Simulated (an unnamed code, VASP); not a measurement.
# Cross-check of W (W(310) slab) between VASP and the unnamed code

Aim: how closely do two programs agree when they are given the same cell, functional and k mesh? The cell is taken from a series of runs on this material, whose earlier steps may have relaxed, scaled, displaced or heated it; both programs get it as it stands.

Calculated with the unnamed code; plane waves, with VASP 6.6.1 beside it; PBEsol.

## 1. Starting point

The cell holds 26 atoms: 26 W. Its edges and angles: a = 6.370 Å, b = 5.282 Å, c = 27.086 Å, α = 90.0°, β = 90.0°, γ = 107.5°. It derives from W. Slab of W cut on (3 1 0), 12.1 A thick, 2 x 1 surface cells, both faces free; (so at first; earlier steps may have moved the atoms). Lattice constants are starting values near those of PBE. Vacuum lies along c.

## 2. The unnamed code: single point, PBEsol

The unnamed code runs on its default PAW (the set named soft_2) files.

With cell and atoms fixed, the geometry can't cause a difference; cores, projectors, grids and the points listed under the comparison can.

input.yaml reads:

```yaml
crystal:
  lattice:
    - [6.37, 0.0, 0.0]
    - [-1.5925, 5.03593, 0.0]
    - [0.0, 0.0, 27.08623]
  atoms:
    - { symbol: W, position: [0.29667, 0.18638, 0.28444] }
    - { symbol: W, position: [0.45272, 0.8095, 0.31421] }
    - { symbol: W, position: [0.10056, 0.40215, 0.35062] }
    - { symbol: W, position: [0.24934, 0.99763, 0.38916] }
    - { symbol: W, position: [0.39932, 0.59684, 0.42568] }
    - { symbol: W, position: [0.04966, 0.19905, 0.46288] }
    - { symbol: W, position: [0.2, 0.8, 0.5] }
    - { symbol: W, position: [0.35034, 0.40095, 0.53712] }
    - { symbol: W, position: [0.00068, 0.00316, 0.57432] }
    - { symbol: W, position: [0.15066, 0.60237, 0.61084] }
    - { symbol: W, position: [0.29944, 0.19785, 0.64938] }
    - { symbol: W, position: [0.44728, 0.7905, 0.68579] }
    - { symbol: W, position: [0.10333, 0.41362, 0.71556] }
    - { symbol: W, position: [0.79667, 0.18638, 0.28444] }
    - { symbol: W, position: [0.95272, 0.8095, 0.31421] }
    - { symbol: W, position: [0.60056, 0.40215, 0.35062] }
    - { symbol: W, position: [0.74934, 0.99763, 0.38916] }
    - { symbol: W, position: [0.89932, 0.59684, 0.42568] }
    - { symbol: W, position: [0.54966, 0.19905, 0.46288] }
    - { symbol: W, position: [0.7, 0.8, 0.5] }
    - { symbol: W, position: [0.85034, 0.40095, 0.53712] }
    - { symbol: W, position: [0.50068, 0.00316, 0.57432] }
    - { symbol: W, position: [0.65066, 0.60237, 0.61084] }
    - { symbol: W, position: [0.79944, 0.19785, 0.64938] }
    - { symbol: W, position: [0.94728, 0.7905, 0.68579] }
    - { symbol: W, position: [0.60333, 0.41362, 0.71556] }
kpoints:
  mp_grid: { grid: [6, 7, 1] }
hamiltonian:
  xc: pbesol
scf:
  occupations: { method: fermi_dirac, width: 0.1 }
output:
  forces: true
```

Command:

```sh
dft run input.yaml --threads 6 --pin off --max-ram 102400MiB --backend cuda --events-out ev --progress --plain --runs-dir out
```

Numbers of over 12 decimals in the logs are rounded to 6 here.

The program printed:

```text
Engine: dft, x86_64-unknown-linux-gnu
Pseudopotentials: kind: paw
Pseudopotential: W, paw, valence charge 14, recommended cutoff 420 eV (normal), W.paw
Functional definition: PBEsol
  exchange = pbesol_x
  correlation = pbesol_c
device memory: the entry about to start is reckoned to put 15.3 GiB on a device that reports 78.6 GiB free
GPU FFT provider: cuFFT
GPU libraries: cuBLAS 13.8.2, cuFFT 12.4.0, cuSOLVER 12.3.4
Crystal: 26 atoms, lattice volume = 868.896 Å³
Basis set: ecut = 420 eV, 17023 PW (Γ), exchange–correlation on 90×72×384 points (8 copies of the dense FFT grid, shifted against one another)
Bands: 219, of which v1, the nominal top of the filled ones, is band 182 counted from 1 (181 counted from 0)
Symmetry: 4 space group operations
Space group: P-1 (ITA 2), of the structure as read, at distance tolerance 9.5e-5 Å
k-points: 22 of 42
Non-local potential: W, projectors of the file, l = 0: 3, l = 1: 2, l = 2: 2, l = 3: 1
PAW form: soft (Blöchl's): semilocal exchange-correlation on the pseudo side does not see the compensation charge
PAW frozen core: W, regenerated for the run's functional, and the local potential with it (the file was generated under x = pbe(κ = 0.804, μ = 0.219515), c = pbe(β = 0.066725))
PAW one-centre angular grid: W, 590 points (default); XC on 64 Gauss nodes
Initial density: superposition of atomic densities (neutral atoms: chi_scale 0, normalization atom), corrected by the library's trained network
Initial wavefunctions: pseudopotential atomic-orbital guess
GPU buffer pool allocated for 311040 grid points (all kernels)
GPU transforms: local potential and band sums: pruned to the plane-wave sphere, on 45×36×192
Functional: x = pbesol(κ = 0.804, μ = 0.123457), c = pbesol(β = 0.046)
SCF iter   1: F=—  HF=-266654.393257 eV  |F-HF|=—  |Δ(HF+E_count)|=         —  Δρ=5.07e-3  dr2=3.10e0  ethr=1.77e-3  ⟨swp⟩=9.8  Hψ=23624  notcnv=0
preconditioner: auto → LDOS  [metal: Δε(μ)=0.002 eV  Ē_g=4.658 eV  σ=0.100 eV  W_gap=0.00  n_scr=188 (ndim 8)  ℏωp=15.7 eV  f_vac=0.455  D(μ)=16.66/eV (n_scr^D=92)  β→1.0]
SCF iter   2: F=—  HF=-266654.332139 eV  |F-HF|=—  |Δ(HF+E_count)|=   6.11e-2  Δρ=2.77e-3  dr2=3.27e-1  ethr=8.52e-4  ⟨swp⟩=2.4  Hψ=6427  notcnv=0
SCF iter   3: F=—  HF=-266654.307143 eV  |F-HF|=—  |Δ(HF+E_count)|=   2.50e-2  Δρ=1.01e-3  dr2=3.89e-2  ethr=8.98e-5  ⟨swp⟩=2.1  Hψ=7201  notcnv=0
SCF iter   4: F=—  HF=-266654.305178 eV  |F-HF|=—  |Δ(HF+E_count)|=   1.96e-3  Δρ=1.90e-4  dr2=5.24e-4  ethr=1.07e-5  ⟨swp⟩=2.7  Hψ=6779  notcnv=0
SCF iter   5: F=—  HF=-266654.300071 eV  |F-HF|=—  |Δ(HF+E_count)|=   5.11e-3  Δρ=8.27e-5  dr2=1.63e-4  ethr=1.44e-7  ⟨swp⟩=3.0  Hψ=8501  notcnv=0
SCF iter   6: F=—  HF=-266654.300078 eV  |F-HF|=—  |Δ(HF+E_count)|=   7.40e-6  Δρ=2.86e-5  dr2=3.39e-5  ethr=4.48e-8  ⟨swp⟩=2.0  Hψ=6284  notcnv=0
SCF iter   7: F=—  HF=-266654.303179 eV  |F-HF|=—  |Δ(HF+E_count)|=   3.10e-3  Δρ=9.41e-6  dr2=2.88e-6  ethr=9.31e-9  ⟨swp⟩=2.0  Hψ=6545  notcnv=0
SCF iter   8: F=—  HF=-266654.303180 eV  |F-HF|=—  |Δ(HF+E_count)|=   3.84e-7  Δρ=3.39e-6  dr2=2.97e-7  ethr=7.92e-10  ⟨swp⟩=3.0  Hψ=7202  notcnv=0
SCF iter   9: F=-266654.303180 eV  HF=-266654.303180 eV  |F-HF|=1.58e-8  |Δ(HF+E_count)|=   3.09e-9  Δρ=1.27e-6  dr2=3.97e-8  ethr=2.75e-11  ⟨swp⟩=5.2  Hψ=16270  notcnv=0
SCF 1 converged in 9 iterations: F = -266654.303180 eV  dr2 = 3.97e-8
  greatest PAW one-centre occupation: 1.000 electrons in one spin orbital (limit 2), on the W atom at site 23 (counted from 0), in its partial waves of l = 0
SCF converged after 9 iterations
Free energy (F): -266654.303180 eV
Harris-Foulkes:  -266654.303180 eV  (|F-HF|=1.58e-8)
Internal energy: -266653.760350 eV  (E = F + TS)
E sigma→0 (E₀):  -266654.031765 eV
Entropy (-TS):   -0.542830 eV (-20.878 meV/atom)
Fermi energy:    8.504986 eV
--- Per-component energies (eV) ---
  E_band       = -7198.198716
  E_kinetic    = 11658.716541
  E_local      = -475951.344432  (includes V_loc(G=0)·N_el)
  E_nonlocal   = 95.488892
  E_hartree    = 233235.825101
  E_xc         = -6867.345556
  E_vxc        = -6167.728213  (∫ρ·V_xc dr)
  E_paw        = -219337.900516  (= ΣΔE_a)
  E_vpaw       = -3305.038070  (= ΣTr[D̂ρ^β])
  E_aug_tail   = -0.001639  (compensation charges beyond the density's cutoff)
  E_ewald      = 190507.034662
  E_core_change = 5.766597  (= ΣΔE_core)
  E_smearing   = -0.542830  (= −TS)
  E_closure    = 0.000000  (closes the sum)
  Σ components = -266654.303180   (vs F -266654.303180, Δ=0.00e0)
--- Forces (eV/Å), atoms counted from 1 ---
  atom   1  W      0.00596409    -0.06789606     0.57369226
  atom   2  W     -0.01624418     0.09498598     0.28122754
  atom   3  W      0.00693152    -0.03967690     0.03591621
  atom   4  W      0.00905401     0.01779832    -0.00918610
  atom   5  W     -0.01139359    -0.01421518    -0.04464454
  atom   6  W      0.01165552     0.01867753     0.00585953
  atom   7  W      0.00000000     0.00000000     0.00000000
  atom   8  W     -0.01165552    -0.01867753    -0.00585953
  atom   9  W      0.01139359     0.01421518     0.04464454
  atom  10  W     -0.00905401    -0.01779832     0.00918610
  atom  11  W     -0.00693152     0.03967690    -0.03591621
  atom  12  W      0.01624418    -0.09498598    -0.28122754
  atom  13  W     -0.00596409     0.06789606    -0.57369226
  atom  14  W      0.00596409    -0.06789606     0.57369226
  atom  15  W     -0.01624418     0.09498598     0.28122754
  atom  16  W      0.00693152    -0.03967690     0.03591621
  atom  17  W      0.00905401     0.01779832    -0.00918610
  atom  18  W     -0.01139359    -0.01421518    -0.04464454
  atom  19  W      0.01165552     0.01867753     0.00585953
  atom  20  W      0.00000000     0.00000000     0.00000000
  atom  21  W     -0.01165552    -0.01867753    -0.00585953
  atom  22  W      0.01139359     0.01421518     0.04464454
  atom  23  W     -0.00905401    -0.01779832     0.00918610
  atom  24  W     -0.00693152     0.03967690    -0.03591621
  atom  25  W      0.01624418    -0.09498598    -0.28122754
  atom  26  W     -0.00596409     0.06789606    -0.57369226
  max |Σ_I F_I| component: 2.78e-17 eV/Å
```

The job ended after 3.8 s (1 × NVIDIA H100 80GB HBM3 with 6 threads of AMD EPYC 7R13 (Zen 3), shared host; peak memory 1.2 GiB).

The column dr2 measures how far the density is from self-consistency, as an energy; F and HF (Harris–Foulkes) agree once it is small.

(Continued in part 2 of 2.)

[Lines on the potential files, build, host, timing and source positions are cut from VASP's logs without a mark.]

[Logs are printed without paths, hosts, clocks, repeated set-up lines and the standing remarks that a program may print on its own settings, such as how far it seeks lower states.]

[Hosts, paths, dates, database ids (printed as entryN), source tags and the programs' standing remarks are cut or masked in the printed files.]

[VASP runs that did not converge can be left out without a line of their own.]
